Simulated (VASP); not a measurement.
# LaBi (Fm-3m) in VASP: relaxation of cell and atoms with r2SCAN

Aim: the relaxation of cell and atoms of LaBi with r2SCAN.

Program: VASP 6.6.1. These are calculated values, not measurements. Logs are shortened: lines on timing, memory, paths and dates and some standing lists are left out, and cuts for length are marked.

## (1) The cell of the first run

Symmetry: Fm-3m, No. 225, cubic system. The conventional cell has a = 6.662 Å, b = 6.662 Å, c = 6.662 Å, α = 90.00°, β = 90.00°, γ = 90.00°. Within 4.4 Å of La (site symmetry m-3m) lie 6 Bi at 3.33 Å. Within 4.4 Å of Bi (site symmetry m-3m) lie 6 La at 3.33 Å.

## (2) Relaxation of cell and atoms, r2SCAN

POSCAR reads:

```
LaBi
1.0
    0.0000000000      3.3311704802      3.3311704802
    3.3311704802      0.0000000000      3.3311704802
    3.3311704802      3.3311704802      0.0000000000
La Bi
1 1
Direct
    0.0000000000      0.0000000000      0.0000000000
    0.5000000000      0.5000000000      0.5000000000
```

INCAR.step1 reads:

```
SYSTEM = LaBi
ALGO     = Normal         ! electronic algorithm
EDIFF    = 1E-4           ! SCF threshold, eV
ENCUT    = 600            ! plane-wave cutoff, eV
GGA      = PE             ! functional
ISMEAR   = 1              ! smearing method
LASPH    = .TRUE.         ! aspherical terms in the spheres
LCHARG   = .FALSE.        ! write CHGCAR
LREAL    = .FALSE.        ! projectors in reciprocal space
LWAVE    = .TRUE.         ! write WAVECAR
NELM     = 100            ! most SCF steps
PREC     = Accurate       ! precision mode
SIGMA    = 0.05           ! smearing width, eV
```

INCAR.step2 reads:

```
SYSTEM = LaBi
ALGO     = Normal         ! electronic algorithm
EDIFF    = 1E-6           ! SCF threshold, eV
EDIFFG   = -0.03          ! ionic threshold
ENCUT    = 600            ! plane-wave cutoff, eV
IBRION   = 2              ! ionic algorithm
ISIF     = 3              ! what is computed and relaxed
ISMEAR   = 1              ! smearing method
ISTART   = 1            
LASPH    = .TRUE.         ! aspherical terms in the spheres
LCHARG   = .FALSE.        ! write CHGCAR
LMIXTAU  = .TRUE.       
LREAL    = .FALSE.        ! projectors in reciprocal space
LWAVE    = .FALSE.        ! write WAVECAR
METAGGA  = R2SCAN         ! meta-GGA
NELM     = 100            ! most SCF steps
NSW      = 80             ! ionic steps
PREC     = Accurate       ! precision mode
SIGMA    = 0.05           ! smearing width, eV
```

KPOINTS reads:

```
k-points
0
G
  7 7 7
  0 0 0
```

Potentials or basis: VASP PAW PBE potentials, release 64 (La, Bi_d).

Launch:

```console
$ cat potpaw_PBE.64/La/POTCAR potpaw_PBE.64/Bi_d/POTCAR > POTCAR
$ cp INCAR.step1 INCAR
$ mpirun -np 1 vasp_std > vasp.out
$ cp INCAR.step2 INCAR
$ mpirun -np 1 vasp_std > vasp.out
```

OUTCAR:

```text
SYSTEM = LaBi
   EDIFF = 1E-6
   EDIFFG = -0.03
   ENCUT = 600
   IBRION = 2
   ISIF = 3
   ISMEAR = 1
   ISTART = 1
   LASPH = .TRUE.
   LREAL = .FALSE.
   METAGGA = R2SCAN
   NELM = 100
   NSW = 80
   PREC = Accurate

 ion  position               nearest neighbor table
   1  0.000  0.000  0.000-   2 3.33   2 3.33   2 3.33   2 3.33   2 3.33   2 3.33
   2  0.500  0.500  0.500-   1 3.33   1 3.33   1 3.33   1 3.33   1 3.33   1 3.33

  LATTYP: Found a face centered cubic cell.
 ALAT       =     6.6623409604

  Lattice vectors:

 A1 = (   0.0000000000,   3.3311704802,   3.3311704802)
 A2 = (   3.3311704802,   0.0000000000,   3.3311704802)
 A3 = (   3.3311704802,   3.3311704802,   0.0000000000)

Analysis of symmetry for initial positions (statically):
=====================================================================
 Subroutine PRICEL returns:
 Original cell was already a primitive cell.

 Routine SETGRP: Setting up the symmetry group for a
 face centered cubic supercell.

 Subroutine GETGRP returns: Found 48 space group operations
 (whereof 48 operations were pure point group operations)
 out of a pool of 48 trial point group operations.

The static configuration has the point symmetry O_h .

Analysis of symmetry for dynamics (positions and initial velocities):
=====================================================================
 Subroutine PRICEL returns:
 Original cell was already a primitive cell.

 Routine SETGRP: Setting up the symmetry group for a
 face centered cubic supercell.

 Subroutine GETGRP returns: Found 48 space group operations
 (whereof 48 operations were pure point group operations)
 out of a pool of 48 trial point group operations.

The dynamic configuration has the point symmetry O_h .

 Subroutine INISYM returns: Found 48 space group operations
 (whereof 48 operations are pure point group operations),
 and found     1 'primitive' translations

----------------------------------------------------------------------------------------

                                     Primitive cell

  volume of cell :      73.9300

  direct lattice vectors                    reciprocal lattice vectors
     0.000000000  3.331170480  3.331170480    -0.150097392  0.150097392  0.150097392
     3.331170480  0.000000000  3.331170480     0.150097392 -0.150097392  0.150097392
     3.331170480  3.331170480  0.000000000     0.150097392  0.150097392 -0.150097392

  length of vectors
     4.710986472  4.710986472  4.710986472     0.259976308  0.259976308  0.259976308

  position of ions in fractional coordinates (direct lattice)
     0.000000000  0.000000000  0.000000000
     0.500000000  0.500000000  0.500000000

  ion indices of the primitive-cell ions
   primitive index   ion index
                 1           1
                 2           2

----------------------------------------------------------------------------------------

 KPOINTS: k-points

Automatic generation of k-mesh.
 Grid dimensions read from file:
 generate k-points for:    7    7    7

 Generating k-lattice:

  Cartesian coordinates                     Fractional coordinates (reciprocal lattice)
    -0.021442485  0.021442485  0.021442485     0.142857143  0.000000000  0.000000000
     0.021442485 -0.021442485  0.021442485     0.000000000  0.142857143  0.000000000
     0.021442485  0.021442485 -0.021442485     0.000000000  0.000000000  0.142857143

  Length of vectors
     0.037139473  0.037139473  0.037139473

  Shift w.r.t. Gamma in fractional coordinates (k-lattice)
     0.000000000  0.000000000  0.000000000

 Subroutine IBZKPT returns following result:
 ===========================================

 Found     20 irreducible k-points:

 Following reciprocal coordinates:
            Coordinates               Weight
  0.000000  0.000000  0.000000      1.000000
  0.142857  0.000000  0.000000      8.000000
  0.285714  0.000000  0.000000      8.000000
  0.428571  0.000000  0.000000      8.000000
  0.142857  0.142857  0.000000      6.000000
  0.285714  0.142857  0.000000     24.000000
[... 12 lines left out ...]
 -0.428571  0.428571  0.142857     24.000000
 -0.285714  0.428571  0.142857     24.000000
   k-points           NKPTS =     20   k-points in BZ     NKDIM =     20   number of bands    NBANDS=     17
   number of dos      NEDOS =    301   number of ions     NIONS =      2
   total plane-waves  NPLWV =  64000
   dimension x,y,z NGX =    40 NGY =   40 NGZ =   40
   dimension x,y,z NGXF=    80 NGYF=   80 NGZF=   80
   ions per type =               1   1
   NGX,Y,Z   is equivalent  to a cutoff of  14.12, 14.12, 14.12 a.u.
   NGXF,Y,Z  is equivalent  to a cutoff of  28.23, 28.23, 28.23 a.u.
 SYSTEM =  LaBi
   PREC   = accura    normal or accurate (medium, high low for compatibility)
   ISTART =      1    job   : 0-new  1-cont  2-samecut
   ICHARG =      0    charge: 1-file 2-atom 10-const
   ISPIN  =      1    spin polarized calculation?
   LNONCOLLINEAR =      F non collinear calculations
   LSORBIT =      F    spin-orbit coupling
   LASPH  =      T    aspherical Exc in radial PAW
   ENCUT  =  600.0 eV  44.10 Ry    6.64 a.u.   9.41  9.41  9.41*2*pi/ulx,y,z
   NELM   =    100;   NELMIN=  2; NELMDL=  0     # of ELM steps
   EDIFF  = 0.1E-05   stopping-criterion for ELM
   LREAL  =      F    real-space projection
   EDIFFG = -.3E-01   stopping-criterion for IOM
   NSW    =     80    number of steps for IOM
   IBRION =      2    ionic relax: 0-MD 1-quasi-New 2-CG
   NFREE  =      1    steps in history (QN), initial steepest desc. (CG)
   ISIF   =      3    stress and relaxation
   ISYM   =      2    0-nonsym 1-usesym 2-fastsym
   POTIM  = 0.5000    time-step for ionic-motion
   TEBEG  =    0.0;   TEEND  =   0.0 temperature during run
   PSTRESS=    0.0 pullay stress
   NELECT =      26.0000    total number of electrons
   NUPDOWN=      -1.0000    fix difference up-down
   EMIN   =  10.00;   EMAX   =-10.00  energy-range for DOS
   EFERMI =   0.00;   METHOD = LEGACY
   ISMEAR =     1;   SIGMA  =   0.05  broadening in eV -4-tet -1-fermi 0-gaus
   EFERMI_NEDOS =   21; number of points for ismear=-14 and -15
   IALGO  =     38    algorithm
   IMIX   =      4    mixing-type and parameters
     AMIX     =   0.40;   BMIX     =  1.00
     AMIX_MAG =   1.60;   BMIX_MAG =  1.00
  volume/ion in A,a.u.               =      36.96       249.45
  Fermi-wavevector in a.u.,A,eV,Ry     =   1.155560  2.183691 18.168110  1.335318
  Thomas-Fermi vector in A             =   2.292187
   LORBIT       =      0    0 simple, 1 ext, 2 COOP (PROOUT), +10 PAW based schemes
   METAGGA = R2SCAN    functional components
   LHFCALC =     F    Hartree Fock is set to
   AEXX    =    0.0000 exact exchange contribution
   IVDW    =     0    specifies the selected vdW correction
   LEPSILON=     F    determine dielectric tensor
   LRPA    =     F    only Hartree local field effects (RPA)
 conjugate gradient relaxation of ions
 non-spin polarized calculation
 Methfessel and Paxton  Order N= 1 SIGMA  =   0.05
  energy-cutoff  :      600.00
  volume of cell :       73.93
 maximum number of plane-waves:      2487
 NGX is ok and might be reduce to    40
   NGX = 19   NGY = 19   NGZ = 19

 number of electron      26.0000000 magnetization

 Free energy of the ion-electron system (eV)
  ---------------------------------------------------
  ext. energy  EPLUGINS =         0.00000000
  ---------------------------------------------------
  free energy    TOTEN  =       -90.88378281 eV

  energy without entropy =      -90.88353852  energy(sigma->0) =      -90.88370138

 E-fermi :   6.5867     XC(G=0):  -9.9591

 val. band max:        6.5866970908   @ k =   0.4286   0.4286   0.0000
 cond. band min:       6.7130850104   @ k =   0.0000   0.0000   0.0000
 fundamental gap:      0.1263879196
 Fermi energy:         6.5867273633

 k-point     1 :       0.0000    0.0000    0.0000
  band No.  band energies     occupation
      1     -27.5465      2.00000
      2     -15.6527      2.00000
      3     -15.6527      2.00000
      4     -15.6008      2.00000
      5     -15.6008      2.00000
      6     -15.6008      2.00000
[... 9 lines left out ...]
     16       7.9611      0.00000
     17       8.5722      0.00000

 k-point     2 :       0.1429    0.0000    0.0000
  band No.  band energies     occupation
      1     -27.5439      2.00000
      2     -15.6563      2.00000
      3     -15.6563      2.00000
      4     -15.6007      2.00000
      5     -15.5997      2.00000
      6     -15.5997      2.00000
[... 9 lines left out ...]
     16       8.1617      0.00000
     17       8.7213      0.00000

 k-point     3 :       0.2857    0.0000    0.0000
  band No.  band energies     occupation
      1     -27.5380      2.00000
      2     -15.6647      2.00000
      3     -15.6647      2.00000
      4     -15.6007      2.00000
      5     -15.5972      2.00000
      6     -15.5972      2.00000
[... 9 lines left out ...]
     16       8.5134      0.00000
     17       8.8238      0.00000

 k-point     4 :       0.4286    0.0000    0.0000
  band No.  band energies     occupation
      1     -27.5333      2.00000
      2     -15.6715      2.00000
      3     -15.6715      2.00000
      4     -15.6007      2.00000
      5     -15.5950      2.00000
      6     -15.5950      2.00000
[... 9 lines left out ...]
     16       8.6714      0.00000
     17       8.8413      0.00000
[... 263 lines left out ...]
      1     -27.5315      2.00000
      2     -15.6666      2.00000
      3     -15.6547      2.00000
      4     -15.5991      2.00000
      5     -15.5959      2.00000
      6     -15.5924      2.00000
[... 9 lines left out ...]
     16       8.7090      0.00000
     17       8.7785      0.00000

 k-point    19 :      -0.4286    0.4286    0.1429
  band No.  band energies     occupation
      1     -27.5307      2.00000
      2     -15.6576      2.00000
      3     -15.6459      2.00000
      4     -15.6019      2.00000
      5     -15.5931      2.00000
      6     -15.5903      2.00000
[... 9 lines left out ...]
     16       8.7466      0.00000
     17       8.7804      0.00000

 k-point    20 :      -0.2857    0.4286    0.1429
  band No.  band energies     occupation
      1     -27.5302      2.00000
      2     -15.6632      2.00000
      3     -15.6457      2.00000
      4     -15.5990      2.00000
      5     -15.5960      2.00000
      6     -15.5903      2.00000
[... 9 lines left out ...]
     16       8.7418      0.00000
     17       8.7709      0.00000

------------------------ aborting loop because EDIFF is reached ----------------------------------------

  FORCE on cell =-STRESS in cart. coord.  units (eV):
  Direction    XX          YY          ZZ          XY          YZ          ZX
  --------------------------------------------------------------------------------------
  -------------------------------------------------------------------------------------
  Total       -0.0518672     -0.0518672     -0.0518672     -0.0000000      0.0000000     -0.0000000
  in kB       -1.1240424     -1.1240424     -1.1240424     -0.0000000      0.0000000     -0.0000000
  external PRESSURE =      -1.1240424 kB  Pullay stress =       0.0000000 kB

 VOLUME and BASIS-vectors are now :
 -----------------------------------------------------------------------------
  energy-cutoff  :      600.00
  volume of cell :       73.93
      direct lattice vectors                 reciprocal lattice vectors
     0.000000000  3.331170480  3.331170480    -0.150097392  0.150097392  0.150097392
     3.331170480  0.000000000  3.331170480     0.150097392 -0.150097392  0.150097392
     3.331170480  3.331170480  0.000000000     0.150097392  0.150097392 -0.150097392

 POSITION                                       TOTAL-FORCE (eV/Angst)
 -----------------------------------------------------------------------------------
      0.00000      0.00000      0.00000         0.000000      0.000000      0.000000
      3.33117      3.33117      3.33117        -0.000000      0.000000     -0.000000
 -----------------------------------------------------------------------------------
    total drift:                               -0.000000     -0.000000      0.000000

  FREE ENERGIE OF THE ION-ELECTRON SYSTEM (eV)
  ---------------------------------------------------
  free  energy   TOTEN  =       -90.8837828087 eV

  energy  without entropy=      -90.8835385248  energy(sigma->0) =      -90.88370138

 reached required accuracy - stopping structural energy minimisation
```

Run time: 3.7 min. Hardware: 1 thread of Oxide Virtual Turin-like, shared host; peak memory 0.25 GiB.

Results:

- Free energy: -90.8838 eV
- Pressure after relaxing: -0.1 GPa
- Band gap on the k mesh: zero (band 13 reaches 6.71 eV, above the bottom of band 14 at 6.59 eV)

Final structure:
```yaml
crystal:
  lattice:
    - [0.00000, 3.33117, 3.33117]
    - [3.33117, 0.00000, 3.33117]
    - [3.33117, 3.33117, 0.00000]
  atoms:
    - { symbol: La, position: [0.00000, 0.00000, 0.00000] }
    - { symbol: Bi, position: [0.50000, 0.50000, 0.50000] }
```

Levels at points of the mesh, in eV from the Fermi level:
| k point | band 11 | band 12 | band 13 | band 14 | band 15 | band 16 |
| --- | --- | --- | --- | --- | --- | --- |
| (0.00, 0.00, 0.00) | 0.13 | 0.13 | 0.13 | 1.37 | 1.37 | 1.37 |

Caveat: the relaxation stopped at its first step, so nothing moved; the PAW data sets were made with another functional, which shifts forces and pressure a little; spin-orbit coupling is left out, which moves the levels of the heavy elements.
